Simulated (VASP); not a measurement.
Level of theory: PW91 GGA, VASP's PBE PAW potentials (set 64) (plane waves; VASP).

VASP input:

INCAR:
```
ALGO=Normal
EDIFF=1E-7
ENCUT=520
GGA=91
ISIF=2
ISMEAR=0
LASPH=.TRUE.
LCHARG=.FALSE.
LMAXMIX=4
LREAL=.FALSE.
LWAVE=.FALSE.
NELM=100
PREC=Accurate
SIGMA=0.05
SYSTEM=TlBr
```

KPOINTS:
```
K-points
0
gamma
7 7 7
```

POSCAR:
```
TlBr
1.0
  3.9520126484   0.0000000000   0.0000000000
  0.0000000000   3.9520126484   0.0000000000
  0.0000000000   0.0000000000   3.9520126484
Tl Br
1 1
Cartesian
  0.0000000000   0.0000000000   0.0000000000
  1.9760063242   1.9760063242   1.9760063242
```

POTCAR, in this order: Tl_d Br (PBE.64 set). Program: vasp_std.

The run wrote:

OUTCAR:
```
 ion  position               nearest neighbor table
   1  0.000  0.000  0.000-   2 3.42   2 3.42   2 3.42   2 3.42   2 3.42   2 3.42   2 3.42   2 3.42
  LATTYP: Found a simple cubic cell.
 ALAT       =     3.9520126484
 Subroutine PRICEL returns:
 Original cell was already a primitive cell.
 Subroutine GETGRP returns: Found 48 space group operations
The static configuration has the point symmetry O_h .
The dynamic configuration has the point symmetry O_h .
 Subroutine INISYM returns: Found 48 space group operations
 Subroutine IBZKPT returns following result:
 Found     20 irreducible k-points:

 Following reciprocal coordinates:
            Coordinates               Weight
  0.000000  0.000000  0.000000      1.000000
  0.142857  0.000000  0.000000      6.000000
  0.285714  0.000000  0.000000      6.000000
  0.428571  0.000000  0.000000      6.000000
  0.142857  0.142857  0.000000     12.000000
  0.285714  0.142857  0.000000     24.000000
  0.428571  0.142857  0.000000     24.000000
  0.285714  0.285714  0.000000     12.000000
  0.428571  0.285714  0.000000     24.000000
  0.428571  0.428571  0.000000     12.000000
...
```

### OSZICAR
```
       N       E                     dE             d eps       ncg     rms          rms(c)
DAV:   1     0.100709548256E+03    0.10071E+03   -0.98574E+03   560   0.124E+03
DAV:   2    -0.197359883392E+01   -0.10268E+03   -0.98692E+02   698   0.251E+02
DAV:   3    -0.583199879439E+01   -0.38584E+01   -0.38538E+01   602   0.439E+01
DAV:   4    -0.585215564550E+01   -0.20157E-01   -0.20156E-01   674   0.392E+00
DAV:   5    -0.585234602753E+01   -0.19038E-03   -0.19038E-03   620   0.370E-01    0.275E+00
DAV:   6    -0.560453981571E+01    0.24781E+00   -0.45278E-01   626   0.421E+00    0.162E+00
DAV:   7    -0.558117004963E+01    0.23370E-01   -0.14673E-01   572   0.207E+00    0.926E-01
DAV:   8    -0.558184697515E+01   -0.67693E-03   -0.17267E-02   602   0.989E-01    0.139E-01
DAV:   9    -0.558157219657E+01    0.27478E-03   -0.13365E-03   644   0.237E-01    0.687E-02
DAV:  10    -0.558168854742E+01   -0.11635E-03   -0.35920E-04   584   0.108E-01    0.215E-02
DAV:  11    -0.558168419476E+01    0.43527E-05   -0.36239E-05   614   0.471E-02    0.554E-03
DAV:  12    -0.558168474025E+01   -0.54549E-06   -0.23163E-06   602   0.108E-02    0.206E-03
DAV:  13    -0.558168477518E+01   -0.34929E-07   -0.23246E-07   628   0.397E-03
   1 F= -.55816848E+01 E0= -.55816848E+01  d E =-.233751E-16
```

OUTCAR:
```
------------------------ aborting loop because EDIFF is reached ----------------------------------------
  FORCE on cell =-STRESS in cart. coord.  units (eV):
  Direction    XX          YY          ZZ          XY          YZ          ZX
  --------------------------------------------------------------------------------------
  Total        0.6018256      0.6018256      0.6018256     -0.0000000     -0.0000000      0.0000000
  in kB       15.6216268     15.6216268     15.6216268     -0.0000000     -0.0000000      0.0000000
  external PRESSURE =      15.6216268 kB  Pullay stress =       0.0000000 kB
  volume of cell :       61.72
      direct lattice vectors                 reciprocal lattice vectors
     3.952012648  0.000000000  0.000000000     0.253035627  0.000000000  0.000000000
     0.000000000  3.952012648  0.000000000     0.000000000  0.253035627  0.000000000
     0.000000000  0.000000000  3.952012648     0.000000000  0.000000000  0.253035627
  FREE ENERGIE OF THE ION-ELECTRON SYSTEM (eV)
  ---------------------------------------------------
  free  energy   TOTEN  =        -5.5816847752 eV

  energy  without entropy=       -5.5816847752  energy(sigma->0) =       -5.58168478
```
(Selected blocks of OUTCAR.)

The compound is TlBr in the CsCl type structure. This cell is one point of a volume scan, at 0.94 of the reference volume.
